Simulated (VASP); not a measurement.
Computed with PBE GGA, VASP's PBE PAW potentials (set 64) (plane waves; VASP).

VASP ran on this input.

INCAR:
```
ALGO=Normal
EDIFF=1E-6
EDIFFG=-0.02
ENCUT=500
GGA=PE
IBRION=2
ISIF=3
ISMEAR=1
LASPH=.True.
LCHARG=.False.
LMAXMIX=4
LREAL=.False.
LWAVE=.False.
NELM=100
NSW=40
PREC=Accurate
PSTRESS=450
SIGMA=0.1
SYSTEM=Ag
```

File KPOINTS:
```
Automatic
0
G
  16 16 16
```

### POSCAR
```
Ag
1
    0.0000000000     1.9109147713     1.9109147713
    1.9109147713     0.0000000000     1.9109147713
    1.9109147713     1.9109147713     0.0000000000
Ag
1
Direct
  0.0000000000   0.0000000000   1.0000000000
```

POTCAR, in this order: Ag (PBE.64 set). Program: vasp_std.

Problem. Predict the energy per atom (σ→0), pressure, band gap (on the k-mesh).

Solution. 
* **energy per atom (σ→0)**: -2.304 eV/atom
* **band gap (on the k-mesh)**: none (metal, semimetal or under 0.01 eV)
* **pressure**: 44.90 GPa

### OSZICAR
```
...
DAV:   5    -0.260204317210E+01   -0.46344E-05   -0.46341E-05  2862   0.645E-02    0.937E+00
DAV:   6    -0.233188454744E+01    0.27016E+00   -0.97810E-01  2644   0.113E+01    0.555E+00
DAV:   7    -0.230910472928E+01    0.22780E-01   -0.42008E-02  2828   0.230E+00    0.257E+00
DAV:   8    -0.230423627147E+01    0.48685E-02   -0.12478E-03  2751   0.397E-01    0.131E-01
DAV:   9    -0.230424469991E+01   -0.84284E-05   -0.77714E-06  2894   0.325E-02    0.145E-02
DAV:  10    -0.230425020086E+01   -0.55010E-05   -0.29826E-06  2852   0.185E-02    0.483E-03
DAV:  11    -0.230424992208E+01    0.27877E-06   -0.78171E-08  1353   0.326E-03
   1 F= 0.16154776E+01 E0= 0.16154940E+01  d E =0.161548E+01
```

The compound is Ag in the fcc structure. It was relaxed first under an external pressure of 45 GPa.
